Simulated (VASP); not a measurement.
```yaml
crystal:
  lattice:
    - [1.96203, -3.39833, 0.00000]
    - [1.96203, 3.39833, 0.00000]
    - [0.00000, 0.00000, 5.36210]
  atoms:
    - { symbol: Mn, position: [0.00000, 0.00000, 0.50000], spin: 2.9 }
    - { symbol: Mn, position: [0.00000, 0.00000, 0.00000], spin: 2.9 }
    - { symbol: Sb, position: [0.33333, 0.66667, 0.25000], spin: -0.1 }
    - { symbol: Sb, position: [0.66667, 0.33333, 0.75000], spin: -0.1 }
```

All values below come from PBE GGA with D3 dispersion (Becke-Johnson damping), VASP's PBE PAW potentials (set 64) (plane waves; VASP). Run with 520 eV cut-off, 9×9×6 Γ-centred mesh, first-order Methfessel-Paxton smearing of 0.10 eV, potentials Mn_pv Sb.

Give the stress tensor in GPa (positive for a compressed cell).

```
5.43  0.00  0.00
0.00  5.43  0.00
0.00  0.00  5.57
```
The pressure is its mean diagonal, 5.48 GPa.

The compound is MnSb in the NiAs type structure. This cell is one point of a volume scan, at 0.94 of the reference volume.
